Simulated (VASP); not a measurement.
# MnSi (relaxed from the WC structure, space group P-6m2): computed properties

Computed with PBEsol GGA, VASP's PBE PAW potentials (set 64) (plane waves; VASP).

```yaml
space_group: P-6m2 (187)
cell: a = b = 2.7102 Å, c = 3.5149 Å, α = β = 90.00°, γ = 120.00°
volume_per_atom: 11.18 Å³/atom
band gap (over mesh and band path): none (metal, semimetal or under 0.01 eV)
density: 6.17 g/cm³
```

```cif
data_MnSi
_chemical_formula_sum 'Mn1 Si1'
_space_group_name_H-M_alt 'P-6m2'
_space_group_IT_number 187
_space_group_name_Hall 'P -6 2'
_cell_length_a 2.71024
_cell_length_b 2.71024
_cell_length_c 3.51492
_cell_angle_alpha 90.000
_cell_angle_beta 90.000
_cell_angle_gamma 120.000
loop_
_atom_site_label
_atom_site_type_symbol
_atom_site_symmetry_multiplicity
_atom_site_Wyckoff_symbol
_atom_site_fract_x
_atom_site_fract_y
_atom_site_fract_z
_atom_site_occupancy
Mn1 Mn 1 a 0.00000 0.00000 0.00000 1
Si1 Si 1 f 0.66667 0.33333 0.50000 1
```

The structure was generated: MnSi was put into the WC type (P-6m2), which need not be its known phase. It was relaxed first, which changed the volume by -22 %. Symmetry was kept, so distortions that lower it aren't found. No magnetic moments were set on Mn, so a magnetic state with a different cell isn't ruled out.
